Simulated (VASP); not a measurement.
All values below come from LDA (Ceperley-Alder, Perdew-Zunger), VASP's LDA PAW potentials (set 64) (plane waves; VASP).

The input files of a VASP run:

KPOINTS:
```
Automatic
0
gamma
8 8 5
0 0 0
```

INCAR:
```
SYSTEM = PbI2
PREC = Normal
ENCUT = 400
EDIFF = 1E-5
NELM = 100
ALGO = Fast
LREAL = .FALSE.
LASPH = .TRUE.
ISMEAR = 0
SIGMA = 0.05
LMAXMIX = 4
LWAVE = .FALSE.
LCHARG = .FALSE.
NELMIN = 4
IBRION = 2
ISIF = 2
NSW = 20
EDIFFG = -0.03
```

### POSCAR
```
PbI2
1
    4.4710648273    -0.0000000000     0.0000000000
   -2.2355324137     3.8720558719     0.0000000000
    0.0000000000     0.0000000000     6.8027117363
Pb I
1 2
Direct
  0.0000000000   0.0000000000   0.0000000000
  0.3333330000   0.6666670000   0.2680000000
  0.6666670000   0.3333330000   0.7320000000
```

POTCAR, in this order: Pb_d I (LDA.64 set). Program: vasp_std.

What VASP printed:

### OSZICAR
```
       N       E                     dE             d eps       ncg     rms          rms(c)
DAV:   1     0.215467639580E+03    0.21547E+03   -0.10468E+04  1440   0.115E+03
DAV:   2     0.876487839204E+01   -0.20670E+03   -0.20128E+03  1688   0.308E+02
DAV:   3    -0.960005075721E+01   -0.18365E+02   -0.18166E+02  1886   0.998E+01
DAV:   4    -0.101727478952E+02   -0.57270E+00   -0.57215E+00  1956   0.217E+01
DAV:   5    -0.101807475601E+02   -0.79997E-02   -0.79987E-02  1818   0.223E+00    0.417E+00
RMM:   6    -0.100527909908E+02    0.12796E+00   -0.15441E-01  1455   0.257E+00    0.269E+00
RMM:   7    -0.100453424476E+02    0.74485E-02   -0.12910E-01  1508   0.174E+00    0.809E-01
RMM:   8    -0.100414992822E+02    0.38432E-02   -0.17642E-02  1461   0.158E+00    0.933E-02
RMM:   9    -0.100412580574E+02    0.24122E-03   -0.23828E-03  1767   0.629E-01    0.567E-02
RMM:  10    -0.100412937194E+02   -0.35662E-04   -0.57178E-04  1697   0.204E-01    0.468E-02
RMM:  11    -0.100413026538E+02   -0.89344E-05   -0.70671E-05  1298   0.766E-02
   1 F= -.10041303E+02 E0= -.10041303E+02  d E =-.100413E+02
       N       E                     dE             d eps       ncg     rms          rms(c)
DAV:   1    -0.100439123616E+02   -0.26186E-02   -0.13215E-01  1514   0.151E+00    0.123E-01
RMM:   2    -0.100443610310E+02   -0.44867E-03   -0.51133E-03  1385   0.407E-01    0.259E-02
RMM:   3    -0.100444070618E+02   -0.46031E-04   -0.61038E-04  1563   0.197E-01    0.378E-02
RMM:   4    -0.100444066953E+02    0.36647E-06   -0.82711E-05  1309   0.765E-02
   2 F= -.10044407E+02 E0= -.10044407E+02  d E =-.310404E-02
       N       E                     dE             d eps       ncg     rms          rms(c)
DAV:   1    -0.100447836838E+02   -0.37662E-03   -0.12017E+00  1450   0.455E+00    0.382E-01
RMM:   2    -0.100489231017E+02   -0.41394E-02   -0.46913E-02  1574   0.124E+00    0.581E-02
RMM:   3    -0.100493245865E+02   -0.40148E-03   -0.55650E-03  1629   0.587E-01    0.110E-01
RMM:   4    -0.100493393268E+02   -0.14740E-04   -0.75482E-04  1494   0.220E-01    0.790E-02
RMM:   5    -0.100493237119E+02    0.15615E-04   -0.15052E-04  1324   0.896E-02    0.215E-02
RMM:   6    -0.100493251337E+02   -0.14218E-05   -0.38802E-05  1164   0.438E-02
   3 F= -.10049325E+02 E0= -.10049325E+02  d E =-.802248E-02
       N       E                     dE             d eps       ncg     rms          rms(c)
DAV:   1    -0.100491742887E+02    0.14942E-03   -0.90400E-02  1498   0.124E+00    0.113E-01
RMM:   2    -0.100494804297E+02   -0.30614E-03   -0.34870E-03  1386   0.337E-01    0.142E-02
RMM:   3    -0.100495128422E+02   -0.32413E-04   -0.46201E-04  1555   0.174E-01    0.303E-02
RMM:   4    -0.100495123626E+02    0.47961E-06   -0.58592E-05  1250   0.676E-02
   4 F= -.10049512E+02 E0= -.10049512E+02  d E =-.820971E-02
```

File OUTCAR:
```
------------------------ aborting loop because EDIFF is reached ----------------------------------------
  FORCE on cell =-STRESS in cart. coord.  units (eV):
  Direction    XX          YY          ZZ          XY          YZ          ZX
  --------------------------------------------------------------------------------------
  Total       -0.0398023     -0.0398023     -0.0722689      0.0000000     -0.0000000      0.0000000
  in kB       -0.5414825     -0.5414825     -0.9831676      0.0000000     -0.0000000      0.0000000
  external PRESSURE =      -0.6887109 kB  Pullay stress =       0.0000000 kB
  volume of cell :      117.77
      direct lattice vectors                 reciprocal lattice vectors
     4.471064827  0.000000000  0.000000000     0.223660367  0.129130368  0.000000000
    -2.235532414  3.872055872  0.000000000     0.000000000  0.258260736  0.000000000
     0.000000000  0.000000000  6.802711736     0.000000000  0.000000000  0.147000202
  FREE ENERGIE OF THE ION-ELECTRON SYSTEM (eV)
  ---------------------------------------------------
  free  energy   TOTEN  =       -10.0495123626 eV

  energy  without entropy=      -10.0495123626  energy(sigma->0) =      -10.04951236

 reached required accuracy - stopping structural energy minimisation
```
(Selected blocks of OUTCAR.)

File CONTCAR:
```
PbI2
   1.00000000000000
     4.4710648273000002    0.0000000000000000    0.0000000000000000
    -2.2355324137000001    3.8720558718999998    0.0000000000000000
     0.0000000000000000    0.0000000000000000    6.8027117363000000
  Pb              I
     1     2
Direct
     0.0000000000000000    0.0000000000000000    0.0000000000000000
     0.3333330000000032    0.6666669999999968    0.2744948116698515
     0.6666669999999968    0.3333330000000032    0.7255051883301484
```

The compound is PbI2 in the 1T layered structure. This run relaxes the ions in a fixed cell. Symmetry was kept, so distortions that lower it aren't found.
